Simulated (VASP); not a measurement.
# IrS under several levels and settings

Several runs on IrS, each with its own level, job or cell. The steps: relaxation of the start cell, second relaxation, reference run, self-consistent run (PBE, cell compressed, through ASE), changed input and core-level energies (RPBE + D3(BJ) + U), changed input. The cell is generated by rule, not measured, and may not be a known phase. Left out of this account: 2 further runs (fields and self-consistent run: it ended without a result to show).

Program: VASP 6.6.1. Level of theory: PBE, no spin polarisation; plane waves and PAW (Ir, S), in the first sound run; inputs show where later runs differ. Results are calculated unless marked as measured.

### Step 1. Starting point

Before any relaxation, the start is as follows. It takes space group R-3m (No. 166, trigonal). Conventional cell: a = 4.436 Å, b = 4.436 Å, c = 6.813 Å, α = 90.00°, β = 90.00°, γ = 120.00°. Nearest to Ir lie 6 S at 2.80 Å. S has 6 Ir at 2.80 Å nearest. Farther neighbours and most contacts between anions are not listed.

As a file:

```xyz
2
Lattice="2.2180 1.2805 2.2710 -2.2180 1.2805 2.2710 0.0000 -2.5611 2.2710" Properties=species:S:1:pos:R:3 pbc="T T T"
Ir    0.0000    0.0000    3.4065
S     0.0000    0.0000    0.0000
```

### Step 2. Relaxation of the start cell

The start need not lie at this functional's minimum. ISIF = 3 frees volume, shape and positions, and EDIFFG sets the threshold on forces and stress at which the search stops. PBE, the usual starting point, adds the gradient of the density.

Input file INCAR:

```
SYSTEM = IrS
PREC = Accurate
ENCUT = 400
EDIFF = 1E-06
NELM = 100
ISMEAR = -1
SIGMA = 0.05
LREAL = .FALSE.
ALGO = Normal
GGA = PE
LORBIT = 11
LWAVE = .FALSE.
LCHARG = .FALSE.
IBRION = 2
NSW = 60
ISIF = 3
EDIFFG = -0.01
```

Input file POSCAR:

```
IrS
1.0
    2.2179514900      1.2805348900      2.2709835000
   -2.2179514900      1.2805348900      2.2709835000
    0.0000000000     -2.5610697800      2.2709835000
Ir S
1 1
Direct
    0.5000000000      0.5000000000      0.5000000000
    0.0000000000      0.0000000000      0.0000000000
```

Input file KPOINTS:

```
Automatic mesh
0
Gamma
8 8 8
0 0 0
```

PAW data sets: Ir and S (PBE family, release 64).

On the command line:

```console
mpirun -np 1 vasp_std
```

The log of the run:

```text
[banner, memory and clock lines left out]
running    1 mpi-ranks, on    1 nodes
 distrk:  each k-point on    1 cores,    1 groups
 distr:  one band on    1 cores,    1 groups

 POSCAR found type information on POSCAR IrS
 POSCAR found :  2 types and       2 ions
 LDA part: xc-table for (Slater+PW92), standard interpolation
 POSCAR, INCAR and KPOINTS ok, starting setup
 FFT: planning ... GRIDC
 FFT: planning ... GRID_SOFT
 FFT: planning ... GRID
 WAVECAR not read
 entering main loop
       N       E                     dE             d eps       ncg     rms          rms(c)
DAV:   1     0.785520928215E+02    0.78552E+02   -0.53725E+03  1430   0.941E+02
DAV:   2    -0.549375414548E+01   -0.84046E+02   -0.77079E+02  1468   0.252E+02
DAV:   3    -0.110253261090E+02   -0.55316E+01   -0.49313E+01  1774   0.595E+01
DAV:   4    -0.111813743712E+02   -0.15605E+00   -0.15496E+00  1717   0.116E+01
DAV:   5    -0.111856920427E+02   -0.43177E-02   -0.43154E-02  1855   0.175E+00    0.105E+01
DAV:   6    -0.109951880767E+02    0.19050E+00   -0.45681E+00  1957   0.240E+01    0.778E+00
DAV:   7    -0.106832919976E+02    0.31190E+00   -0.14155E+00  1949   0.132E+01    0.357E+00
DAV:   8    -0.106649128490E+02    0.18379E-01   -0.14953E-01  1771   0.442E+00    0.120E+00
DAV:   9    -0.106645583214E+02    0.35453E-03   -0.33680E-03  1658   0.646E-01    0.588E-01
DAV:  10    -0.106641045053E+02    0.45382E-03   -0.27113E-03  1697   0.692E-01    0.828E-02
DAV:  11    -0.106641000521E+02    0.44531E-05   -0.55684E-05  1672   0.873E-02    0.734E-02
DAV:  12    -0.106641055825E+02   -0.55304E-05   -0.12104E-05  1652   0.300E-02    0.723E-03
DAV:  13    -0.106641052375E+02    0.34497E-06   -0.11292E-06   865   0.125E-02
   1 F= -.10664105E+02 E0= -.10650521E+02  d E =-.106641E+02
 curvature:   0.00 expect dE= 0.000E+00 dE for cont linesearch  0.000E+00
 trial: gam= 0.00000 g(F)=  0.444E-59 g(S)=  0.325E+01 ort = 0.000E+00 (trialstep = 0.100E+01)
 search vector abs. value=  0.325E+01
 bond charge predicted
       N       E                     dE             d eps       ncg     rms          rms(c)
DAV:   1    -0.296753355928E+02   -0.19011E+02   -0.59205E+02  1561   0.341E+02    0.828E+01
DAV:   2    -0.133221613813E+02    0.16353E+02   -0.38830E+01  1677   0.851E+01    0.156E+01
DAV:   3    -0.111347150586E+02    0.21874E+01   -0.25435E+00  1703   0.148E+01    0.727E+00
DAV:   4    -0.106481738493E+02    0.48654E+00   -0.10801E+00  1653   0.107E+01    0.723E+00
DAV:   5    -0.106584693546E+02   -0.10296E-01   -0.61642E-02  1695   0.204E+00    0.572E-01
DAV:   6    -0.106525311288E+02    0.59382E-02   -0.22174E-02  1567   0.125E+00    0.351E-01
DAV:   7    -0.106524724154E+02    0.58713E-04   -0.83150E-04  1698   0.322E-01    0.111E-01
DAV:   8    -0.106525100849E+02   -0.37670E-04   -0.47653E-05  1734   0.726E-02    0.207E-02
DAV:   9    -0.106525079364E+02    0.21485E-05   -0.87997E-06  1645   0.272E-02    0.577E-03
DAV:  10    -0.106525080099E+02   -0.73449E-07   -0.42078E-07   886   0.765E-03
   2 F= -.10652508E+02 E0= -.10647697E+02  d E =0.115972E-01
[... from here on, the cycles between the ionic steps are left out ...]
   3 F= -.11836499E+02 E0= -.11827937E+02  d E =-.117239E+01
   4 F= -.11839515E+02 E0= -.11831186E+02  d E =-.117541E+01
   5 F= -.11839937E+02 E0= -.11831767E+02  d E =-.117583E+01
   6 F= -.11897163E+02 E0= -.11888679E+02  d E =-.572267E-01
   7 F= -.12013785E+02 E0= -.12005025E+02  d E =-.173848E+00
   8 F= -.12030188E+02 E0= -.12023943E+02  d E =-.190251E+00
   9 F= -.12059013E+02 E0= -.12053128E+02  d E =-.288245E-01
  10 F= -.12092914E+02 E0= -.12088707E+02  d E =-.627261E-01
  11 F= -.12093178E+02 E0= -.12088859E+02  d E =-.629900E-01
  12 F= -.12093165E+02 E0= -.12088881E+02  d E =-.629764E-01
  13 F= -.12093216E+02 E0= -.12088902E+02  d E =-.516236E-04
  14 F= -.12093355E+02 E0= -.12088946E+02  d E =-.190464E-03
  15 F= -.12093566E+02 E0= -.12088949E+02  d E =-.401113E-03
  16 F= -.12093794E+02 E0= -.12088735E+02  d E =-.629904E-03
  17 F= -.12094027E+02 E0= -.12088256E+02  d E =-.862086E-03
  18 F= -.12095105E+02 E0= -.12088972E+02  d E =-.194032E-02
  19 F= -.12090226E+02 E0= -.12085970E+02  d E =0.293863E-02
  20 F= -.12095850E+02 E0= -.12090053E+02  d E =-.268499E-02
  21 F= -.12095770E+02 E0= -.12090990E+02  d E =-.260578E-02
  22 F= -.12095783E+02 E0= -.12091009E+02  d E =-.126946E-04
  23 F= -.12095818E+02 E0= -.12091069E+02  d E =-.476579E-04
  24 F= -.12095878E+02 E0= -.12091173E+02  d E =-.107518E-03
  25 F= -.12095953E+02 E0= -.12091331E+02  d E =-.183068E-03
  26 F= -.12095912E+02 E0= -.12091427E+02  d E =-.141987E-03
  27 F= -.12095968E+02 E0= -.12091409E+02  d E =-.198089E-03
  28 F= -.12096056E+02 E0= -.12091494E+02  d E =-.871177E-04
  29 F= -.12096312E+02 E0= -.12091741E+02  d E =-.343953E-03
  30 F= -.12096808E+02 E0= -.12092219E+02  d E =-.839574E-03
  31 F= -.12097728E+02 E0= -.12093103E+02  d E =-.175960E-02
  32 F= -.12099285E+02 E0= -.12094586E+02  d E =-.331631E-02
  33 F= -.12101282E+02 E0= -.12096434E+02  d E =-.531331E-02
  34 F= -.12100968E+02 E0= -.12095829E+02  d E =-.499929E-02
 curvature:   0.21 expect dE= 0.876E-03 dE for cont linesearch  0.623E-03
 ZBRENT: bracketing found
 ZBRENT: interpolating
 opt :   0.3943  next Energy=   -12.101861 (dE=-0.589E-02)
 bond charge predicted
       N       E                     dE             d eps       ncg     rms          rms(c)
DAV:   1    -0.121058133231E+02   -0.48457E-02   -0.13291E-01  1484   0.497E+00    0.488E-01
DAV:   2    -0.121023411495E+02    0.34722E-02   -0.11344E-02  1674   0.150E+00    0.229E-01
DAV:   3    -0.121018970657E+02    0.44408E-03   -0.62253E-04  1617   0.214E-01    0.110E-01
DAV:   4    -0.121018313174E+02    0.65748E-04   -0.34780E-04  1690   0.197E-01    0.518E-02
DAV:   5    -0.121018358897E+02   -0.45723E-05   -0.15645E-05  1583   0.329E-02    0.212E-02
DAV:   6    -0.121018381764E+02   -0.22866E-05   -0.42302E-06  1632   0.186E-02    0.396E-03
DAV:   7    -0.121018380011E+02    0.17526E-06   -0.34319E-07   799   0.783E-03
  35 F= -.12101838E+02 E0= -.12096857E+02  d E =-.586961E-02
 curvature:  -0.19 expect dE=-0.251E-06 dE for cont linesearch -0.110E-06
 trial: gam= 0.00000 g(F)=  0.976E-60 g(S)=  0.131E-05 ort =-0.156E-03 (trialstep = 0.811E-01)
 search vector abs. value=  0.131E-05
 reached required accuracy - stopping structural energy minimisation
```

The job ended after 13 min (1 MPI rank of AMD EPYC 7R43, shared host; peak memory 0.12 GiB).

The logs omit lines about the potential files and the build; timing stands in the text.

From OUTCAR (step 2):

```text
ion  position               nearest neighbor table
   1  0.500  0.500  0.500-   2 2.80   2 2.80   2 2.80   2 2.80   2 2.80   2 2.80
   2  0.000  0.000  0.000-   1 2.80   1 2.80   1 2.80   1 2.80   1 2.80   1 2.80

  LATTYP: Found a trigonal (rhomboedric) cell.
 ALAT       =     3.4229292242
 COS(alpha) =     0.1602727563

 Subroutine GETGRP returns: Found 12 space group operations
 (whereof 12 operations were pure point group operations)

The static configuration has the point symmetry D_3d.

 Found     65 irreducible k-points:

   k-points           NKPTS =     65   k-points in BZ     NKDIM =     65   number of bands    NBANDS=     11

   dimension x,y,z NGX =    24 NGY =   24 NGZ =   24
   dimension x,y,z NGXF=    48 NGYF=   48 NGZF=   48

   ENCUT  =  400.0 eV  29.40 Ry    5.42 a.u.   5.58  5.58  5.58*2*pi/ulx,y,z

   NELECT =      15.0000    total number of electrons

 k-points in reciprocal lattice and weights: Automatic mesh
   0.00000000  0.00000000  0.00000000       0.002
   0.12500000  0.00000000  0.00000000       0.012
   0.25000000  0.00000000  0.00000000       0.012
   0.37500000  0.00000000  0.00000000       0.012
   0.50000000  0.00000000  0.00000000       0.006
   0.12500000  0.12500000  0.00000000       0.012
   0.25000000  0.12500000  0.00000000       0.023
   0.37500000  0.12500000  0.00000000       0.023
   0.50000000  0.12500000 -0.00000000       0.023
[...]
-0.37500000  0.50000000  0.37500000       0.012
   0.50000000  0.50000000  0.50000000       0.002

 average (electrostatic) potential at core
       1 -49.1526       2 -84.4230

 E-fermi :   8.7573

 k-point     1 :       0.0000    0.0000    0.0000
  band No.  band energies     occupation
    ...
      5       5.9716      2.00000
      6       6.1780      2.00000
      7       6.3711      2.00000
      8       6.3711      2.00000
      9       6.8753      2.00000
     10      11.5031      0.00000
     11      19.3132      0.00000

 k-point     2 :       0.1250    0.0000    0.0000
  band No.  band energies     occupation
    ...
      5       5.9622      2.00000
      6       6.2624      2.00000
      7       6.8329      2.00000
      8       7.9846      2.00000
      9       8.2132      1.99996
     10      12.5616      0.00000
     11      18.6335      0.00000

 k-point     3 :       0.2500    0.0000    0.0000
  band No.  band energies     occupation
    ...
      3       3.4385      2.00000
      4       3.8282      2.00000
      5       6.4771      2.00000
      6       6.8297      2.00000
      7       7.2206      2.00000
      8       9.9842      0.00000
      9      10.0642      0.00000
     10      14.0711      0.00000
     11      17.0654      0.00000

  Total       -0.0049288     -0.0049288     -0.0023578      0.0000000     -0.0000000     -0.0000000
  in kB       -0.2615835     -0.2615835     -0.1251353      0.0000000     -0.0000000     -0.0000000
  external PRESSURE =      -0.2161008 kB  Pullay stress =       0.0000000 kB

  energy-cutoff  :      400.00
  volume of cell :       30.19
      direct lattice vectors                 reciprocal lattice vectors
     1.786188456  1.031256386  2.731474352     0.279925670  0.161615161  0.122034217
    -1.786188456  1.031256386  2.731474352    -0.279925670  0.161615161  0.122034217
     0.000000000 -2.062512772  2.731474352    -0.000000000 -0.323230322  0.122034217

 POSITION                                       TOTAL-FORCE (eV/Angst)
 -----------------------------------------------------------------------------------
      0.00000      0.00000      4.09721        -0.000000     -0.000000     -0.000000
      0.00000      0.00000      0.00000         0.000000      0.000000      0.000000
 -----------------------------------------------------------------------------------
    total drift:                               -0.000000      0.000000     -0.000000

  FREE ENERGIE OF THE ION-ELECTRON SYSTEM (eV)
  ---------------------------------------------------
  free  energy   TOTEN  =       -12.1018380011 eV

  energy  without entropy=      -12.0918752092  energy(sigma->0) =      -12.09685661

 reached required accuracy - stopping structural energy minimisation

 total charge
# of ion       s       p       d       tot
------------------------------------------
    1        0.590   0.433   7.205   8.228
    2        1.316   2.272   0.000   3.588
--------------------------------------------------
tot          1.906   2.705   7.205  11.816

[... 3 further parts left out ...]
```

CONTCAR:

```
IrS
   1.00000000000000
     1.7861884558698682    1.0312563859061685    2.7314743518521407
    -1.7861884558698682    1.0312563859061687    2.7314743518521407
     0.0000000000000000   -2.0625127718123375    2.7314743518521407
  Ir              S
     1     1
Direct
     0.5000000000000000    0.5000000000000000    0.5000000000000000
     0.0000000000000000    0.0000000000000000    0.0000000000000000
```

This run has no spin polarisation, although Ir can carry a moment. Its electron count is odd, so without a moment it is a metal by construction. The k-mesh is coarse for a metal. LASPH is off, so gradient terms of the non-spherical density inside the spheres are left out; for open d or f shells this can shift gaps and moments. After so large a change of volume the plane waves of the start cell no longer fit, so the final stress carries a basis-set error. The run keeps the 12 symmetry operations of its start, so it cannot find a distortion of lower symmetry.

Relaxation path (22 of 35):

| step | energy less that of the first step (eV) | largest force (eV/Å) | pressure (GPa) | volume (Å³) |
| --- | --- | --- | --- | --- |
| 1 | 0.0000 | 0.0000 | -27.06 | 38.70 |
| 3 | -1.1724 | 0.0000 | -1.44 | 29.28 |
| 4 | -1.1754 | 0.0000 | 0.26 | 29.02 |
| 6 | -1.2331 | 0.0000 | 1.64 | 28.97 |
| 7 | -1.3497 | 0.0000 | 4.27 | 29.12 |
| 9 | -1.3949 | 0.0000 | 9.33 | 28.92 |
| 11 | -1.4291 | 0.0000 | 0.45 | 30.06 |
| 12 | -1.4291 | 0.0000 | 0.25 | 30.09 |
| 14 | -1.4293 | 0.0000 | 0.35 | 30.09 |
| 16 | -1.4297 | 0.0000 | 0.82 | 30.05 |
| 17 | -1.4299 | 0.0000 | 1.45 | 30.00 |
| 19 | -1.4261 | 0.0000 | 4.33 | 29.47 |
| 20 | -1.4317 | 0.0000 | 2.97 | 29.78 |
| 22 | -1.4317 | 0.0000 | 3.61 | 29.64 |
| 24 | -1.4318 | 0.0000 | 3.57 | 29.64 |
| 25 | -1.4318 | 0.0000 | 3.53 | 29.64 |
| 27 | -1.4319 | 0.0000 | 3.51 | 29.64 |
| 29 | -1.4322 | 0.0000 | 3.40 | 29.65 |
| 30 | -1.4327 | 0.0000 | 3.24 | 29.68 |
| 32 | -1.4352 | 0.0000 | 2.30 | 29.82 |
| 33 | -1.4372 | 0.0000 | 1.06 | 30.01 |
| 35 | -1.4377 | 0.0000 | -0.02 | 30.19 |

```csv
cell as run,before,after,change
a (Å),3.423,3.423,-0.0 %
b (Å),3.423,3.423,-0.0 %
c (Å),3.423,3.423,-0.0 %
α (°),80.78,62.91,-22.1 %
β (°),80.78,62.91,-22.1 %
γ (°),80.78,62.91,-22.1 %
volume (Å³/atom),19.35,15.09,-22.0 %
```

The relaxed structure:

```xyz
2
Lattice="1.7862 1.0313 2.7315 -1.7862 1.0313 2.7315 0.0000 -2.0625 2.7315" Properties=species:S:1:pos:R:3 pbc="T T T"
Ir    0.0000    0.0000    4.0972
S     0.0000    0.0000    0.0000
```

Numbers from this step:

| Item | Value |
| --- | --- |
| electrons | 15 |
| bands | 11 |
| irreducible k-points | 65 |
| symmetry operations | 12 |
| free energy (TOTEN) | -12.10 eV |
| energy at zero smearing | -12.10 eV |
| Fermi energy | 8.757 eV |
| pressure | -0.02161 GPa |
| metallic | yes |
| SCF cycles over all ionic steps | 213 |

It ends with forces that vanish by symmetry and a pressure of -0.02 GPa.

(Part 1 of 3 ends here.)

[Lines on the potential files, build, host, timing and source positions are cut from VASP's logs without a mark.]

[Logs are printed without paths, hosts, clocks, repeated set-up lines and the standing remarks that a program may print on its own settings, such as how far it seeks lower states.]

[Hosts, paths, dates, database ids (printed as entryN), source tags and the programs' standing remarks are cut or masked in the printed files.]

[A measured line is paired with the nearest computed mode of its activity, which favours agreement.]

[In band tables of VASP the shares of atoms and orbitals are scaled to a sum of 1 inside the atoms' spheres.]
